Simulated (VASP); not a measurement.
Here is the system:

```xyz
3
Lattice="4.0637 0.0000 0.0000 -2.0319 3.5193 0.0000 0.0000 0.0000 5.4109" Properties=species:S:1:pos:R:3 pbc="T T T"
Ba     0.0000     0.0000     0.0000
Si     2.0319     1.1731     3.0547
Si     0.0000     2.3462     2.3562
```

These are r2SCAN meta-GGA, VASP's PBE PAW potentials (set 64) (plane waves; VASP) values and carry that method's errors. Settings: 400 eV cut-off, 10×10×7 Γ-centred mesh, tetrahedra with Blöchl corrections, potentials Ba_sv Si.

Unless said otherwise, spin-orbit coupling is left out, though it shifts the bands of the heavy elements here.

Tabulate the total density of states (states/eV per cell) against energy (eV; zero at the valence-band maximum or, without a gap, the Fermi level).

```
E (eV)  DOS (states/eV)
------  ---------------
-9.96              0.96
-9.75              1.10
-9.55              1.30
-9.24              0.82
-9.04              0.54
-8.83              0.27
-8.62              0.00
-8.32              0.00
-8.11              0.24
-7.91              0.61
-7.70              1.07
-7.50              1.11
-7.19              0.66
-6.99              0.58
-6.78              0.53
-6.58              0.47
-6.27              0.40
-6.07              0.38
-5.86              0.36
-5.66              0.34
-5.45              0.32
-5.14              0.30
-4.94              0.45
-4.74              0.75
-4.53              0.78
-4.22              0.92
-4.02              0.90
-3.81              1.13
-3.61              2.41
-3.40              2.01
-3.10              2.34
-2.89              3.69
-2.69              1.96
-2.48              1.41
-2.28              1.01
-1.97              0.53
-1.77              0.68
-1.56              1.34
-1.36              1.11
-1.05              1.07
-0.84              1.19
-0.64              1.32
-0.43              1.03
-0.23              0.86
0.08               0.65
0.28               0.66
0.49               0.74
0.69               0.97
1.00               1.54
1.20               2.02
1.41               1.33
1.61               1.63
1.82               2.50
2.12               2.57
2.33               3.15
2.53               4.19
2.74               3.49
3.04               3.36
3.25               1.78
3.46               2.04
```
Within 2 eV below the Fermi level the largest weight inside VASP's projection spheres is Si p, then Ba d.

The structure comes from a computed database's BaSi2 entry (P-3m1); how it stands against other phases isn't given here. It was relaxed first.
